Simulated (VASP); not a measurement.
All values below come from PBE GGA, VASP's PBE PAW potentials (set 64) (plane waves; VASP 6.6.1).

The input files of a VASP run:

File KPOINTS:
```
kpoints
0
gamma
 15 15 15
0 0 0
```

INCAR:
```
SYSTEM  =  W
PREC  =  Accurate; ENCUT  =  400; LREAL  =  .FALSE.
LASPH  =  .TRUE.; ISYM  =  -1
EDIFF  =  1E-6; NELM  =  100; ALGO  =  Normal
LMAXMIX  =  6
ISMEAR  =  1; SIGMA  =  0.1
GGA  =  PE
ISIF  =  2
LWAVE  =  .FALSE.; LCHARG  =  .FALSE.
```

### POSCAR
```
W
1
   -1.6217680000     1.5768580000     1.5753390000
    1.6217680000    -1.5768580000     1.5753390000
    1.6217680000     1.5768580000    -1.5753390000
W
1
Direct
  0.0000000000   0.0000000000   0.0000000000
```

POTCAR, in this order: W_sv (PBE.64 set). Program: vasp_std.

Unless said otherwise, spin-orbit coupling is left out, though it shifts the bands of the heavy elements here.

Question: What does the run give for the energy per atom (σ→0), pressure, band gap (on the k-mesh)?

Answer: 
| Property | Value |
|---|---|
| energy per atom (σ→0) | -12.945 eV/atom |
| band gap (on the k-mesh) | none (metal, semimetal or under 0.01 eV) |
| pressure | 1.05 GPa |

### OSZICAR
```
...
DAV:   5    -0.135758852593E+02   -0.53991E-04   -0.53992E-04 83548   0.272E-01    0.203E+01
DAV:   6    -0.130781625827E+02    0.49772E+00   -0.59377E-01 79908   0.102E+01    0.800E+00
DAV:   7    -0.129489468922E+02    0.12922E+00   -0.31022E-01 83708   0.694E+00    0.659E-01
DAV:   8    -0.129445675888E+02    0.43793E-02   -0.35704E-03 76810   0.873E-01    0.847E-02
DAV:   9    -0.129445749557E+02   -0.73669E-05   -0.81996E-05 85800   0.114E-01    0.532E-02
DAV:  10    -0.129445711992E+02    0.37565E-05   -0.13448E-05 80319   0.530E-02    0.112E-02
DAV:  11    -0.129445718206E+02   -0.62137E-06   -0.18233E-07 43223   0.521E-03
   1 F= -.12944572E+02 E0= -.12944602E+02  d E =0.892857E-04
```

The compound is W in the bcc structure. The cell was not relaxed at this level, and its lattice is slightly strained from cubic bcc to orthorhombic (Immm), so the stress is not isotropic. The run is one of a series of settings (ISYM = -1 against the base run), some of them coarse on purpose.
